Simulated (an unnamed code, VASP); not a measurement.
# SiGe in two plane-wave programs, part 2 of 2

Wanted: the spread between two codes on one cell, functional and k mesh. The cell is generated by rule, not measured, and may not be a known phase. The cell is taken from a series of runs on this material, whose earlier steps may have relaxed, scaled, displaced or heated it; both programs get it as it stands.

VASP 6.6.1 and the unnamed code.

So far. Step 5 (VASP: single point, r2SCAN, pair 2): The run ends at a pressure of 0.12 GPa, with forces up to 0.10 eV/Å.

## 6. The unnamed code: single point, r2SCAN, pair 2

Level of this step: the unnamed code beside VASP: Kohn-Sham DFT, plane waves, r2SCAN (unnamed code).

The same cell, functional, mesh and smearing now go to the unnamed code, which takes its cutoff from its data sets.

The cell is taken from a series of runs on this material, whose earlier steps may have relaxed, scaled, displaced or heated it; both programs get it as it stands.

input.yaml reads:

```yaml
crystal:
  lattice:
    - [4.217439219, -3.0808e-06, 0.0]
    - [-2.1087169415, 3.652411043, 0.0]
    - [0.0, 0.0, 5.4161343387]
  atoms:
    - { symbol: Ge, position: [0.3333333333, 0.6666666667, 0.2442883848] }
    - { symbol: Ge, position: [0.6666666667, 0.3333333333, 0.7442883848] }
    - { symbol: Si, position: [0.6666666667, 0.3333333333, 0.2647706824] }
    - { symbol: Si, position: [0.3333333333, 0.6666666667, 0.7647706824] }
kpoints:
  mp_grid: { grid: [12, 12, 8] }
hamiltonian:
  xc: r2scan
scf:
  occupations: { method: methfessel_paxton, width: 0.2 }
output:
  forces: true
  stress: true
  eigenvalues: true
```

Run with:

```
$ dft run input.yaml --threads 4 --pin off --max-ram 7168MiB --backend cpu --events-out ev --progress --plain --runs-dir out
```

Numbers of over 12 decimals in the logs are rounded to 6 here.

What it wrote:

```text
[...]
Crystal: 4 atoms, lattice volume = 83.429 Å³
Basis set: ecut = 500 eV, 2149 PW (Γ), exchange–correlation on 128×128×160 points (64 copies of the dense FFT grid, shifted against one another)
Bands: 22, of which v1, the nominal top of the filled ones, is band 18 counted from 1 (17 counted from 0)
Symmetry: 12 space group operations
[...]
P = ⅓ Tr σ = 0.1389 GPa (1.389 kbar)
--- Band table (eV; the first three rows and the last of 95) ---
  k-point 0: bands = [... 14 lower, 4.6771, 4.6771, 7.4404, 7.4404, 8.5828, 9.2090, 9.2090, 9.5156]
  k-point 1: bands = [... 14 lower, 4.7472, 4.7472, 7.2600, 7.2600, 7.7956, 9.2852, 9.2852, 10.4091]
  k-point 2: bands = [... 14 lower, 4.9549, 4.9549, 6.8074, 6.8142, 6.8142, 9.5080, 9.5080, 10.5845]
  k-point 94: bands = [... 14 lower, 3.1056, 3.1056, 8.5246, 8.5246, 9.5127, 9.5127, 12.1501, 12.1501]
[key lines of the parts left out:]
SCF converged after 6 iterations
Free energy (F): -9882.120496 eV
Fermi energy:    7.578608 eV
```

Wall time 7.4 s (4 threads of Arm Neoverse V2, shared host); peak memory 0.57 GiB.

The run ends at a pressure of 0.14 GPa, with forces up to 0.10 eV/Å.

## 7. Comparison

The two programs side by side:

| quantity | unnamed code | VASP | difference |
| --- | --- | --- | --- |
| pressure (GPa) | 0.14 | 0.12 | +0.02 |

Forces (eV/Å; atoms numbered as in POSCAR):

| atom | unnamed code x, y, z | VASP x, y, z |
| --- | --- | --- |
| Ge1 | 0.000, 0.000, -0.101 | 0.000, 0.000, -0.102 |
| Ge2 | 0.000, 0.000, -0.101 | 0.000, 0.000, -0.102 |
| Si3 | 0.000, 0.000, 0.101 | 0.000, 0.000, 0.102 |
| Si4 | 0.000, 0.000, 0.101 | 0.000, 0.000, 0.102 |

The forces differ by 0.9 meV/Å r.m.s., which is 1.5 % of the r.m.s. force of 0.059 eV/Å (both taken over all components).

## 8. VASP: single point, r2SCAN, pair 3

With cell and atoms fixed, the geometry can't cause a difference; cores, projectors, grids and the points listed under the comparison can.

INCAR reads:

```
SYSTEM = SiGe
PREC = Accurate
ENCUT = 550
EDIFF = 1E-06
NELM = 120
ISMEAR = 1
SIGMA = 0.2
LREAL = .FALSE.
ALGO = Normal
METAGGA = R2SCAN
LASPH = .TRUE.
NBANDS = 24
LORBIT = 11
LWAVE = .FALSE.
LCHARG = .FALSE.
ISIF = 2
GGA_COMPAT = .FALSE.
LMIXTAU = .TRUE.
KPAR = 2
```

POSCAR reads:

```
SiGe
1.0
    4.2174392190     -0.0000030808      0.0000000000
   -2.1087169415      3.6524110430      0.0000000000
    0.0000000000      0.0000000000      5.4161343387
Ge Si
2 2
Direct
    0.3333333334      0.6666666668      0.2271535391
    0.6666666668      0.3333333334      0.7271535391
    0.6666666668      0.3333333334      0.3090827295
    0.3333333334      0.6666666668      0.8090827295
```

KPOINTS reads:

```
Automatic mesh
0
Gamma
12 12 8
0 0 0
```

Potentials, in the order of the species: Ge_d and Si (PBE family, release 64).

Run with:

```
$ mpirun -np 2 vasp_std
```

What it wrote:

```text
[... set-up lines as in an earlier step ...]
 entering main loop
       N       E                     dE             d eps       ncg     rms          rms(c)
DAV:   1     0.250441427918E+03    0.25044E+03   -0.19146E+04  5264   0.346E+03
DAV:   2    -0.450787542702E+01   -0.25495E+03   -0.24829E+03  4664   0.741E+02
DAV:   3    -0.457507213016E+02   -0.41243E+02   -0.40918E+02  5752   0.166E+02
DAV:   4    -0.474137683214E+02   -0.16630E+01   -0.16622E+01  5272   0.378E+01
[...]
DAV:  19    -0.433866181286E+02   -0.32461E-04   -0.13681E-05  5048   0.292E-02    0.608E-03
DAV:  20    -0.433866244932E+02   -0.63647E-05   -0.46866E-06  4160   0.173E-02    0.356E-03
DAV:  21    -0.433866242993E+02    0.19399E-06   -0.26351E-06  4592   0.115E-02
   1 F= -.43386624E+02 E0= -.43386399E+02  d E =-.675908E-03
```

From OUTCAR (step 8):

```text
  Total       -3.8633444     -3.8633444     14.1394761      0.0000000      0.0000000      0.0000000
  in kB      -74.1918650    -74.1918650    271.5352248      0.0000000      0.0000000      0.0000000
  external PRESSURE =      41.0504982 kB  Pullay stress =       0.0000000 kB

 POSITION                                       TOTAL-FORCE (eV/Angst)
 -----------------------------------------------------------------------------------
      0.00000      2.43494      1.23029         0.000000     -0.000000      0.804804
      2.10872      1.21747      3.93836        -0.000000      0.000000      0.804804
      2.10872      1.21747      1.67403        -0.000000      0.000000     -0.804804
      0.00000      2.43494      4.38210         0.000000     -0.000000     -0.804804
 -----------------------------------------------------------------------------------
    total drift:                               -0.000000      0.000000      0.003404

  FREE ENERGIE OF THE ION-ELECTRON SYSTEM (eV)
  ---------------------------------------------------
  free  energy   TOTEN  =       -43.3866242993 eV

  energy  without entropy=      -43.3859483910  energy(sigma->0) =      -43.38639900

[... 2 parts as in an earlier step ...]

[... 1 further part left out ...]
[key lines of the parts left out:]
E-fermi :   5.2158
```

The run ends at a pressure of 4.11 GPa, with forces up to 0.80 eV/Å.

## 9. The unnamed code: single point, r2SCAN, pair 3

The same cell, functional, mesh and smearing now go to the unnamed code, which takes its cutoff from its data sets.

The cell is taken from a series of runs on this material, whose earlier steps may have relaxed, scaled, displaced or heated it; both programs get it as it stands.

input.yaml, the sections that differ from step 6:

```yaml
crystal:
  lattice:
    - [4.217439219, -3.0808e-06, 0.0]
    - [-2.1087169415, 3.652411043, 0.0]
    - [0.0, 0.0, 5.4161343387]
  atoms:
    - { symbol: Ge, position: [0.3333333333, 0.6666666667, 0.2271535391] }
    - { symbol: Ge, position: [0.6666666667, 0.3333333333, 0.7271535391] }
    - { symbol: Si, position: [0.6666666667, 0.3333333333, 0.3090827295] }
    - { symbol: Si, position: [0.3333333333, 0.6666666667, 0.8090827295] }
# kpoints, hamiltonian, scf, output: as in step 6
```

Run with:

```
$ dft run input.yaml --threads 4 --pin off --max-ram 7168MiB --backend cpu --events-out ev --progress --plain --runs-dir out
```

What it wrote:

```text
[...]
Crystal: 4 atoms, lattice volume = 83.429 Å³
Basis set: ecut = 500 eV, 2149 PW (Γ), exchange–correlation on 128×128×160 points (64 copies of the dense FFT grid, shifted against one another)
Bands: 22, of which v1, the nominal top of the filled ones, is band 18 counted from 1 (17 counted from 0)
Symmetry: 12 space group operations
[...]
P = ⅓ Tr σ = 4.1246 GPa (41.246 kbar)
--- Band table (eV; the first three rows and the last of 95) ---
  k-point 0: bands = [... 14 lower, 4.7395, 5.1749, 7.8063, 7.8063, 7.8589, 8.9873, 8.9873, 9.5068]
  k-point 1: bands = [... 14 lower, 4.8115, 5.3080, 7.2981, 7.5552, 7.5552, 9.1329, 9.1329, 9.9771]
  k-point 2: bands = [... 14 lower, 5.0254, 5.7284, 6.3522, 7.0134, 7.0134, 9.4503, 9.4503, 10.1085]
  k-point 94: bands = [... 14 lower, 3.2035, 3.2035, 7.3804, 7.3804, 11.1275, 11.1275, 11.5825, 11.5825]
[key lines of the parts left out:]
SCF converged after 7 iterations
Free energy (F): -9882.046208 eV
Fermi energy:    7.357589 eV
```

The job ended after 7.8 s (4 threads of Arm Neoverse V2, shared host; peak memory 0.58 GiB).

The run ends at a pressure of 4.12 GPa, with forces up to 0.80 eV/Å.

## 10. Differences

Compared:

| quantity | unnamed code | VASP | difference |
| --- | --- | --- | --- |
| pressure (GPa) | 4.12 | 4.11 | +0.02 |

Forces (eV/Å; atoms numbered as in POSCAR):

| atom | unnamed code x, y, z | VASP x, y, z |
| --- | --- | --- |
| Ge1 | 0.000, 0.000, 0.799 | 0.000, 0.000, 0.805 |
| Ge2 | 0.000, 0.000, 0.799 | 0.000, 0.000, 0.805 |
| Si3 | 0.000, 0.000, -0.799 | 0.000, 0.000, -0.805 |
| Si4 | 0.000, 0.000, -0.799 | 0.000, 0.000, -0.805 |

The forces differ by 3.6 meV/Å r.m.s., which is 0.8 % of the r.m.s. force of 0.465 eV/Å (both taken over all components).

## 11. What came out

* difference in pressure (single point, r2SCAN, pair 1): 0.025 GPa
* r.m.s. force difference (single point, r2SCAN, pair 2): 0.89 meV/Å
* r.m.s. force difference (single point, r2SCAN, pair 3): 0.77 % of the r.m.s. force

What this shows: The r.m.s. force difference is 0.77 % of the r.m.s. force (single point, r2SCAN, pair 3), within the 3 % picked in this series as the mark of a large difference. 4 further pairs of this series are not shown here. Such differences can come from data sets, numerical settings and the points named under the comparisons, not from the functional's error against experiment.

[Lines on the potential files, build, host, timing and source positions are cut from VASP's logs without a mark.]

[Logs are printed without paths, hosts, clocks, repeated set-up lines and the standing remarks that a program may print on its own settings, such as how far it seeks lower states.]

[Hosts, paths, dates, database ids (printed as entryN), source tags and the programs' standing remarks are cut or masked in the printed files.]

[VASP runs that did not converge can be left out without a line of their own.]
